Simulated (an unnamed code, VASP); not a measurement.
# Cross-check of CdO between VASP and the unnamed code, part 3 of 3

Aim: how closely do two programs agree when they are given the same cell, functional and k mesh? The cell is taken from a series of runs on this material, whose earlier steps may have relaxed, scaled, displaced or heated it; both programs get it as it stands.

VASP 6.6.1 and the unnamed code.

So far: VASP: zone-centre phonons, LDA, pair 1; the unnamed code: zone-centre phonons, LDA, pair 1; Comparison; What the set-up changes; VASP: zone-centre phonons, LDA, pair 2; the unnamed code: zone-centre phonons, LDA, pair 2.

## Step 9: VASP: zone-centre phonons, LDA, pair 3

Level of this step: LDA; plane waves and PAW (Cd, O) (VASP).

Second derivatives magnify differences that forces hide, and they need a tight electronic threshold.

INCAR reads:

```
SYSTEM = CdO
PREC = Accurate
ENCUT = 600
EDIFF = 1E-08
NELM = 120
ISMEAR = 0
SIGMA = 0.01
LREAL = .FALSE.
ALGO = Normal
GGA = PW92
NBANDS = 15
LORBIT = 11
LWAVE = .FALSE.
LCHARG = .FALSE.
ISIF = 2
IBRION = 8
LASPH = .TRUE.
GGA_COMPAT = .FALSE.
EFERMI = MIDGAP
NELMDL = -8
KPAR = 2
```

POSCAR reads:

```
CdO
1.0
    3.7517219278      0.0000000000      0.0000000000
   -1.8758609639      3.0943680928      0.0000000000
    0.0000000000      0.0000000000     23.8000000000
Cd O
1 1
Direct
    0.3283812985      0.6567625970      0.4201680672
    0.6716187015      0.3432374030      0.4201680672
```

KPOINTS reads:

```
Automatic mesh
0
Gamma
9 9 1
0 0 0
```

Potentials, in the order of the species: Cd and O (LDA family, release 64).

Run with:

```console
$ mpirun -np 2 vasp_std
```

Numbers of over 12 decimals in the logs are rounded to 6 here.

The log of the run:

```text
[... set-up lines as in an earlier step ...]
 entering main loop
       N       E                     dE             d eps       ncg     rms          rms(c)
DAV:   1     0.155611367311E+03    0.15561E+03   -0.63969E+03   750   0.935E+02
DAV:   2     0.952455314579E+01   -0.14609E+03   -0.13450E+03  1037   0.225E+02
DAV:   3    -0.103182262040E+02   -0.19843E+02   -0.19558E+02   792   0.919E+01
DAV:   4    -0.107472204810E+02   -0.42899E+00   -0.42863E+00   869   0.152E+01
[...]
DAV:  26    -0.834045872855E+01   -0.59713E-07   -0.38923E-10   620   0.998E-05    0.200E-05
DAV:  27    -0.834045875514E+01   -0.26595E-07   -0.35787E-10   585   0.817E-05    0.106E-05
DAV:  28    -0.834045875909E+01   -0.39470E-08    0.13438E-11   592   0.404E-05
   1 F= -.83404588E+01 E0= -.83404588E+01  d E =0.000000E+00
 Linear response reoptimize wavefunctions to high precision
DAV:   1    -0.834045876065E+01   -0.15589E-08    0.71098E-11   557   0.229E-05
DAV:   2    -0.834045876064E+01    0.36380E-11    0.10069E-10   669   0.942E-06
 Linear response DOF=           6
 Linear response progress:
[...]
RMM:  14    -0.353182188503E+00    0.15534E-07   -0.11434E-08  1522   0.254E-05    0.217E-06
RMM:  15    -0.353182177103E+00    0.11400E-07   -0.12129E-10  1413   0.118E-05    0.141E-06
RMM:  16    -0.353182180828E+00   -0.37244E-08   -0.12053E-09  1366   0.131E-05    0.685E-07
 first order change of Fermi-energy   0.33845E+00
 force on displaced ion       2 direction 2 :  -0.000  -7.694   0.000
 Linear response progress:
  Degree of freedom:   6/  6
       N       E                     dE             d eps       ncg     rms          rms(c)
RMM:   1    -0.386513427063E+00   -0.38651E+00    0.25704E-01  1391   0.339E+00
RMM:   2    -0.380828724286E+00    0.56847E-02   -0.54039E-03  1151   0.482E-01    0.118E-01
RMM:   3    -0.381513086259E+00   -0.68436E-03   -0.52281E-04  1265   0.130E-01    0.651E-02
RMM:   4    -0.382491288464E+00   -0.97820E-03   -0.40498E-04  1261   0.111E-01    0.130E-02
[...]
RMM:  16    -0.382422212339E+00    0.15229E-07    0.25655E-07  1520   0.586E-05    0.134E-06
RMM:  17    -0.382422187533E+00    0.24806E-07    0.14043E-07  1343   0.170E-05    0.767E-07
RMM:  18    -0.382422184737E+00    0.27955E-08    0.58369E-08  1308   0.895E-06    0.183E-07
 first order change of Fermi-energy   0.57421E-03
 force on displaced ion       2 direction 3 :   0.000  -0.004  -2.132
 Linear response finished
```

From OUTCAR (step 9):

```text
  Total       -2.0981661     -1.4609059     -0.0537086      0.0000000      0.0000000      0.0000000
  in kB      -12.1666460     -8.4713622     -0.3114404      0.0000000      0.0000000      0.0000000
  external PRESSURE =      -6.9831495 kB  Pullay stress =       0.0000000 kB

 POSITION                                       TOTAL-FORCE (eV/Angst)
 -----------------------------------------------------------------------------------
      0.00000      2.03227     10.00000         0.000000     -0.001077      0.000000
      1.87586      1.06210     10.00000        -0.000000      0.001077      0.000000
 -----------------------------------------------------------------------------------
    total drift:                               -0.000000     -0.000009     -0.000049

[... 1 part as in an earlier step ...]

[... 1 further part left out ...]
```

## Step 10: unnamed code: zone-centre phonons, LDA, pair 3

The same cell, functional (in two slightly different forms) and mesh now go to the unnamed code, which takes its cutoff from its data sets.

The cell is taken from a series of runs on this material, whose earlier steps may have relaxed, scaled, displaced or heated it; both programs get it as it stands.

input.yaml reads:

```yaml
crystal:
  lattice:
    - [3.7517219278, 0.0, 0.0]
    - [-1.8758609639, 3.0943680928, 0.0]
    - [0.0, 0.0, 23.8]
  atoms:
    - { symbol: Cd, position: [0.3283812985, 0.656762597, 0.4201680672] }
    - { symbol: O, position: [0.6716187015, 0.343237403, 0.4201680672] }
  periodic: [true, true, false]
kpoints:
  mp_grid: { grid: [9, 9, 1] }
hamiltonian:
  xc: lda
  pseudopotentials: { kind: paw, paw: { folder: soft_1 }, xc_functional: pbe }
scf:
  occupations: { method: fixed }
output:
  eigenvalues: true
phonons:
  method: dfpt
```

Run with:

```console
$ dft run input.yaml --threads 4 --pin off --max-ram 16384MiB --backend cpu --events-out ev --progress --plain --runs-dir out
```

The log of the run:

```text
[...]
Crystal: 2 atoms, lattice volume = 276.299 Å³
Basis set: ecut = 420 eV, 5363 PW (Γ), exchange–correlation on 54×54×320 points (8 copies of the dense FFT grid, shifted against one another)
Bands: 17, of which v1, the nominal top of the filled ones, is band 13 counted from 1 (12 counted from 0)
Symmetry: 4 space group operations
[...]
k-point 24: bands = [... 9 lower, -11.6254, -8.4703, -7.2865, -6.2385, -1.2629, -0.1928, 2.0268, 2.3456]
  ° read free of the cell's end (the report's vacuum.weakly_bound_levels)
[...]
ASR residual: 4.175e-5 → 0.000e0 eV/Å²; symmetrization residual: 8.681e-6 eV/Å²
[...]
ASR residual per site (eV/Å²): 4.11e-5 4.17e-5
  Γ frequencies (cm⁻¹): 0.00 0.00 0.00 211.69 361.73 407.87
[...]
[key lines of the parts left out:]
SCF converged after 12 iterations
Free energy (F): -8671.792377 eV
Fermi energy:    -5.382221 eV
```

Run time: 24 s. Hardware: 4 threads of Arm Neoverse V1, shared host; peak memory 0.73 GiB.

## Step 11: Comparison

What differs besides the data sets and the points named for the pairs above, as far as they apply: the data sets hold 26 valence electrons in the unnamed code (on its PAW soft_1 files) and 18 in VASP. Total energies have different zeros and are not compared.

Compared:

```tsv
quantity	unnamed code	VASP	difference
optical mode 1 (cm⁻¹)	211.7	203.3	+4.14 %
optical mode 2 (cm⁻¹)	361.7	386.5	-6.41 %
optical mode 3 (cm⁻¹)	407.9	432.9	-5.79 %
```

Modes are paired by rising frequency, not by their patterns, so a pair may set unlike modes beside each other; they are those without the splitting of longitudinal modes. Where the cell holds vacuum, a pressure given here is an average over it and none of the material.

## Step 12: Outcome

- r.m.s. difference of the optical zone-centre modes, each program's sorted by frequency (zone-centre phonons, LDA, pair 1): 21 cm⁻¹
- difference in optical mode 2 to 3 (zone-centre phonons, LDA, pair 1): -5.9 %
- r.m.s. difference of the optical zone-centre modes, each program's sorted by frequency (zone-centre phonons, LDA, pair 2): 21 cm⁻¹
- difference in optical mode 2 (zone-centre phonons, LDA, pair 2): -6.3 %
- r.m.s. difference of the optical zone-centre modes, each program's sorted by frequency (zone-centre phonons, LDA, pair 3): 21 cm⁻¹
- difference in optical mode 2 (zone-centre phonons, LDA, pair 3): -6.4 %

The r.m.s. difference of the optical zone-centre modes, each program's sorted by frequency is 21 cm⁻¹ (zone-centre phonons, LDA, pair 1). The data sets hold unlike numbers of valence electrons (26 in the unnamed code and 18 in VASP), so part of the differences may come from the potentials. Among the rows given in per cent, the largest difference of the zone-centre phonons, LDA, pair 1 pair is in optical mode 2 to 3, -5.9 %. Zone-centre phonons, LDA, pair 1, VASP with the data sets Cd_sv_GW and O: the difference in optical mode 1 goes from 4.9 to 1.8 %; the difference in optical mode 2 to 3 goes from -5.9 to -1.5 %. Among the rows given in per cent, the largest difference of the zone-centre phonons, LDA, pair 2 pair is in optical mode 2, -6.3 %. What causes the difference of the zone-centre phonons, LDA, pair 2 pair stays open here. Among the rows given in per cent, the largest difference of the zone-centre phonons, LDA, pair 3 pair is in optical mode 2, -6.4 %. 2 further pairs of this series are not shown here. How closely two codes agree says nothing of how well the functional describes the real material.

[Lines on the potential files, build, host, timing and source positions are cut from VASP's logs without a mark.]

[Logs are printed without paths, hosts, clocks, repeated set-up lines and the standing remarks that a program may print on its own settings, such as how far it seeks lower states.]

[Hosts, paths, dates, database ids (printed as entryN), source tags and the programs' standing remarks are cut or masked in the printed files.]

[VASP runs that did not converge can be left out without a line of their own.]
